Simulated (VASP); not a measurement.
Consider the following.

```
Mg
1.0
    3.21029     0.00000     0.00000
   -1.60515     2.78020     0.00000
    0.00000     0.00000    24.94898
Mg
4
Direct
  0.66667   0.33333   0.34035
  0.66667   0.33333   0.55342
  0.33333   0.66667   0.44658
  0.33333   0.66667   0.65965
```

Calculation: PBE GGA, VASP's PBE PAW potentials (set 64) (plane waves; VASP 6.6.1). Settings: PREC = Normal, 400 eV cut-off, 10×10×1 Γ-centred mesh, first-order Methfessel-Paxton smearing of 0.10 eV, potentials Mg.

Predict the energy per atom (σ→0), band gap (on the k-mesh) with the smallest direct gap where there is one.

| Property | Value |
|---|---|
| band gap (on the k-mesh) | none (metal, semimetal or under 0.01 eV) |
| energy per atom (σ→0) | -1.357 eV/atom |

The cell is a thin slab with vacuum, built from Mg (hcp): (001) face.
